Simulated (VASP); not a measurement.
# ScCl (P6/mmm) in VASP: single point with PBE

Aim: the single point of ScCl with PBE.

All numbers are computed with VASP 6.6.1; they aren't measurements. Logs are shortened: lines on timing, memory, paths and dates and some standing lists are left out, and cuts for length are marked.

## 1. The cell of the first run

Symmetry: P6/mmm, No. 191, hexagonal system. Conventional cell: a = 3.762 Å, b = 3.762 Å, c = 4.831 Å, α = 90.00°, β = 90.00°, γ = 120.00°. Within 3.2 Å of Sc (site symmetry 6/mmm) lie 2 Cl at 2.42 Å. Cl (site symmetry 6/mmm) has 2 Sc at 2.42 Å within 3.2 Å.

## 2. Single point, PBE

Contents of INCAR:

```
SYSTEM = ScCl
PREC = Accurate
ENCUT = 500
EDIFF = 1E-6
ISMEAR = -1
SIGMA = 0.05
LREAL = .False.
LASPH = .True.
NELM = 120
ALGO = Normal
ISIF = 2
LWAVE = .False.
LCHARG = .False.
GGA = PE
NBANDS = 16
GGA_COMPAT = .False.
```

Contents of KPOINTS:

```
regular mesh
0
Gamma
  8 8 6
  0 0 0
```

Contents of POSCAR:

```
ScCl
1.0
    3.7616054400      0.0000000000      0.0000000000
   -1.8808027200      3.2576458700      0.0000000000
    0.0000000000      0.0000000000      4.8311891700
Sc Cl
1 1
Direct
    0.0000000000      0.0000000000      0.5000000000
    0.0000000000      0.0000000000      0.0000000000
```

Potentials or basis: VASP PAW PBE potentials, release 64 (Sc_sv, Cl).

The run is started by

```
cat potpaw_PBE.64/Sc_sv/POTCAR potpaw_PBE.64/Cl/POTCAR > POTCAR
mpirun -np 1 vasp_std > vasp.out
```

OUTCAR:

```text
SYSTEM = ScCl
   PREC = Accurate
   ENCUT = 500
   EDIFF = 1E-6
   ISMEAR = -1
   LREAL = .False.
   LASPH = .True.
   NELM = 120
   ISIF = 2
   GGA = PE

 ion  position               nearest neighbor table
   1  0.000  0.000  0.500-   2 2.42   2 2.42
   2  0.000  0.000  0.000-   1 2.42   1 2.42

  LATTYP: Found a hexagonal cell.
 ALAT       =     3.7616054400
 C/A-ratio  =     1.2843423498

  Lattice vectors:

 A1 = (   3.7616054400,   0.0000000000,   0.0000000000)
 A2 = (  -1.8808027200,   3.2576458700,   0.0000000000)
 A3 = (   0.0000000000,   0.0000000000,   4.8311891700)

Analysis of symmetry for initial positions (statically):
=====================================================================
 Subroutine PRICEL returns:
 Original cell was already a primitive cell.

 Routine SETGRP: Setting up the symmetry group for a
 hexagonal supercell.

 Subroutine GETGRP returns: Found 24 space group operations
 (whereof 24 operations were pure point group operations)
 out of a pool of 24 trial point group operations.

The static configuration has the point symmetry D_6h.

Analysis of symmetry for dynamics (positions and initial velocities):
=====================================================================
 Subroutine PRICEL returns:
 Original cell was already a primitive cell.

 Routine SETGRP: Setting up the symmetry group for a
 hexagonal supercell.

 Subroutine GETGRP returns: Found 24 space group operations
 (whereof 24 operations were pure point group operations)
 out of a pool of 24 trial point group operations.

The dynamic configuration has the point symmetry D_6h.

 Subroutine INISYM returns: Found 24 space group operations
 (whereof 24 operations are pure point group operations),
 and found     1 'primitive' translations

----------------------------------------------------------------------------------------

                                     Primitive cell

  volume of cell :      59.2013

  direct lattice vectors                    reciprocal lattice vectors
     3.761605440  0.000000000  0.000000000     0.265843937  0.153485069  0.000000000
    -1.880802720  3.257645870  0.000000000     0.000000000  0.306970137  0.000000000
     0.000000000  0.000000000  4.831189170     0.000000000  0.000000000  0.206988376

  length of vectors
     3.761605440  3.761605440  4.831189170     0.306970137  0.306970137  0.206988376

  position of ions in fractional coordinates (direct lattice)
     0.000000000  0.000000000  0.500000000
     0.000000000  0.000000000  0.000000000

  ion indices of the primitive-cell ions
   primitive index   ion index
                 1           1
                 2           2

----------------------------------------------------------------------------------------

 KPOINTS: regular mesh

Automatic generation of k-mesh.
 Grid dimensions read from file:
 generate k-points for:    8    8    6

 Generating k-lattice:

  Cartesian coordinates                     Fractional coordinates (reciprocal lattice)
     0.033230492  0.019185634  0.000000000     0.125000000  0.000000000  0.000000000
     0.000000000  0.038371267  0.000000000     0.000000000  0.125000000  0.000000000
     0.000000000  0.000000000  0.034498063     0.000000000  0.000000000  0.166666667

  Length of vectors
     0.038371267  0.038371267  0.034498063

  Shift w.r.t. Gamma in fractional coordinates (k-lattice)
     0.000000000  0.000000000  0.000000000

 Subroutine IBZKPT returns following result:
 ===========================================

 Found     40 irreducible k-points:

 Following reciprocal coordinates:
            Coordinates               Weight
  0.000000  0.000000  0.000000      1.000000
  0.125000  0.000000  0.000000      6.000000
  0.250000  0.000000  0.000000      6.000000
  0.375000  0.000000  0.000000      6.000000
  0.500000  0.000000  0.000000      3.000000
  0.125000  0.125000  0.000000      6.000000
[... 16 lines left out ...]
  0.250000  0.000000  0.333333     12.000000
  0.375000  0.000000  0.333333     12.000000
 [... further k-points ...]
   k-points           NKPTS =     40   k-points in BZ     NKDIM =     40   number of bands    NBANDS=     16
   number of dos      NEDOS =    301   number of ions     NIONS =      2
   total plane-waves  NPLWV =  28224
   dimension x,y,z NGX =    28 NGY =   28 NGZ =   36
   dimension x,y,z NGXF=    56 NGYF=   56 NGZF=   72
   ions per type =               1   1
   NGX,Y,Z   is equivalent  to a cutoff of  12.37, 12.37, 12.39 a.u.
   NGXF,Y,Z  is equivalent  to a cutoff of  24.75, 24.75, 24.78 a.u.
 SYSTEM =  ScCl
   PREC   = accura    normal or accurate (medium, high low for compatibility)
   ISTART =      0    job   : 0-new  1-cont  2-samecut
   ICHARG =      2    charge: 1-file 2-atom 10-const
   ISPIN  =      1    spin polarized calculation?
   LNONCOLLINEAR =      F non collinear calculations
   LSORBIT =      F    spin-orbit coupling
   LASPH  =      T    aspherical Exc in radial PAW
   ENCUT  =  500.0 eV  36.75 Ry    6.06 a.u.   6.86  6.86  8.81*2*pi/ulx,y,z
   NELM   =    120;   NELMIN=  2; NELMDL= -5     # of ELM steps
   EDIFF  = 0.1E-05   stopping-criterion for ELM
   LREAL  =      F    real-space projection
   EDIFFG = 0.1E-04   stopping-criterion for IOM
   NSW    =      0    number of steps for IOM
   IBRION =     -1    ionic relax: 0-MD 1-quasi-New 2-CG
   NFREE  =      0    steps in history (QN), initial steepest desc. (CG)
   ISIF   =      2    stress and relaxation
   ISYM   =      2    0-nonsym 1-usesym 2-fastsym
   POTIM  = 0.5000    time-step for ionic-motion
   TEBEG  =    0.0;   TEEND  =   0.0 temperature during run
   PSTRESS=    0.0 pullay stress
   NELECT =      18.0000    total number of electrons
   NUPDOWN=      -1.0000    fix difference up-down
   EMIN   =  10.00;   EMAX   =-10.00  energy-range for DOS
   EFERMI =   0.00;   METHOD = LEGACY
   ISMEAR =    -1;   SIGMA  =   0.05  broadening in eV -4-tet -1-fermi 0-gaus
   EFERMI_NEDOS =   21; number of points for ismear=-14 and -15
   IALGO  =     38    algorithm
   IMIX   =      4    mixing-type and parameters
     AMIX     =   0.40;   BMIX     =  1.00
     AMIX_MAG =   1.60;   BMIX_MAG =  1.00
  volume/ion in A,a.u.               =      29.60       199.76
  Fermi-wavevector in a.u.,A,eV,Ry     =   1.100834  2.080275 16.488031  1.211836
  Thomas-Fermi vector in A             =   2.237252
   LORBIT       =      0    0 simple, 1 ext, 2 COOP (PROOUT), +10 PAW based schemes
   GGA     = PE    functional components
   LHFCALC =     F    Hartree Fock is set to
   AEXX    =    0.0000 exact exchange contribution
   IVDW    =     0    specifies the selected vdW correction
   LEPSILON=     F    determine dielectric tensor
   LRPA    =     F    only Hartree local field effects (RPA)
 non-spin polarized calculation
  energy-cutoff  :      500.00
  volume of cell :       59.20
 maximum number of plane-waves:      1526
 NGX is ok and might be reduce to    28
   NGX = 13   NGY = 13   NGZ = 17

 number of electron      17.9999996 magnetization

 Free energy of the ion-electron system (eV)
  ---------------------------------------------------
  ext. energy  EPLUGINS =         0.00000000
  ---------------------------------------------------
  free energy    TOTEN  =        -9.92604192 eV

  energy without entropy =       -9.90786476  energy(sigma->0) =       -9.91695334

 E-fermi :   2.8416     XC(G=0):  -8.3856

 val. band max:        2.8211553081   @ k =   0.3750   0.2500   0.1667
 cond. band min:       2.8693133019   @ k =   0.3750   0.1250   0.0000
 fundamental gap:      0.0481579938
 Fermi energy:         2.8416099800

 k-point     1 :       0.0000    0.0000    0.0000
  band No.  band energies     occupation
      1     -47.8569      2.00000
      2     -26.5499      2.00000
      3     -26.4166      2.00000
      4     -26.4166      2.00000
      5     -14.2457      2.00000
      6      -2.7823      2.00000
[... 8 lines left out ...]
     15       8.7776      0.00000
     16       9.1546      0.00000

 k-point     2 :       0.1250    0.0000    0.0000
  band No.  band energies     occupation
      1     -47.8561      2.00000
      2     -26.5487      2.00000
      3     -26.4261      2.00000
      4     -26.4190      2.00000
      5     -14.2098      2.00000
      6      -2.7338      2.00000
[... 8 lines left out ...]
     15       9.2077      0.00000
     16       9.4238      0.00000

 k-point     3 :       0.2500    0.0000    0.0000
  band No.  band energies     occupation
      1     -47.8542      2.00000
      2     -26.5459      2.00000
      3     -26.4487      2.00000
      4     -26.4246      2.00000
      5     -14.1210      2.00000
      6      -2.6097      2.00000
[... 8 lines left out ...]
     15       9.6096      0.00000
     16      10.0265      0.00000

 k-point     4 :       0.3750    0.0000    0.0000
  band No.  band energies     occupation
      1     -47.8522      2.00000
      2     -26.5430      2.00000
      3     -26.4712      2.00000
      4     -26.4303      2.00000
      5     -14.0290      2.00000
      6      -2.5773      2.00000
[... 8 lines left out ...]
     15       8.1676      0.00000
     16      10.0329      0.00000
[... 324 lines left out ...]
 k-point    22 :       0.1250    0.0000    0.3333
  band No.  band energies     occupation
      1     -47.8559      2.00000
      2     -26.5690      2.00000
      3     -26.4258      2.00000
      4     -26.4187      2.00000
      5     -13.9832      2.00000
      6      -3.8618      2.00000
[... 8 lines left out ...]
     15       7.7057      0.00000
     16      11.1641      0.00000

 k-point    23 :       0.2500    0.0000    0.3333
  band No.  band energies     occupation
      1     -47.8539      2.00000
      2     -26.5658      2.00000
      3     -26.4484      2.00000
      4     -26.4243      2.00000
      5     -13.8957      2.00000
      6      -3.7171      2.00000
[... 8 lines left out ...]
     15       7.9702      0.00000
     16      10.2124      0.00000

 k-point    24 :       0.3750    0.0000    0.3333
  band No.  band energies     occupation
      1     -47.8519      2.00000
      2     -26.5626      2.00000
      3     -26.4708      2.00000
      4     -26.4300      2.00000
      5     -13.8048      2.00000
      6      -3.5708      2.00000
[... 8 lines left out ...]
     15       8.0650      0.00000
     16       9.5183      0.00000

 [... further k-points ...]

------------------------ aborting loop because EDIFF is reached ----------------------------------------

  FORCE on cell =-STRESS in cart. coord.  units (eV):
  Direction    XX          YY          ZZ          XY          YZ          ZX
  --------------------------------------------------------------------------------------
  -------------------------------------------------------------------------------------
  Total       -1.3043003     -1.3043003      1.1565291      0.0000000      0.0000000      0.0000000
  in kB      -35.2985616    -35.2985616     31.2993983      0.0000000      0.0000000      0.0000000
  external PRESSURE =     -13.0992416 kB  Pullay stress =       0.0000000 kB

 VOLUME and BASIS-vectors are now :
 -----------------------------------------------------------------------------
  energy-cutoff  :      500.00
  volume of cell :       59.20
      direct lattice vectors                 reciprocal lattice vectors
     3.761605440  0.000000000  0.000000000     0.265843937  0.153485069  0.000000000
    -1.880802720  3.257645870  0.000000000     0.000000000  0.306970137  0.000000000
     0.000000000  0.000000000  4.831189170     0.000000000  0.000000000  0.206988376

 POSITION                                       TOTAL-FORCE (eV/Angst)
 -----------------------------------------------------------------------------------
      0.00000      0.00000      2.41559         0.000000      0.000000      0.000000
      0.00000      0.00000      0.00000        -0.000000      0.000000      0.000000
 -----------------------------------------------------------------------------------
    total drift:                               -0.000000     -0.000000      0.000000

  FREE ENERGIE OF THE ION-ELECTRON SYSTEM (eV)
  ---------------------------------------------------
  free  energy   TOTEN  =        -9.9260419221 eV

  energy  without entropy=       -9.9078647621  energy(sigma->0) =       -9.91695334
```

Run time: 29 s. Hardware: 1 thread of Intel Xeon (Emerald Rapids), shared host; peak memory 0.19 GiB.

What came out:

* Free energy: -9.9260 eV
* Pressure: -1.3 GPa
* Band gap on the k mesh: zero (bands 9 and 10 overlap by 0.20 eV)

Stress tensor (GPa, compression positive):
```
-3.53  0.00  0.00
 0.00 -3.53  0.00
 0.00  0.00  3.13
```

Caveat: the stress differs along the axes, from -4 to 3 GPa.

The gap in the log of VASP goes by the Fermi energy; the results here count the filled bands.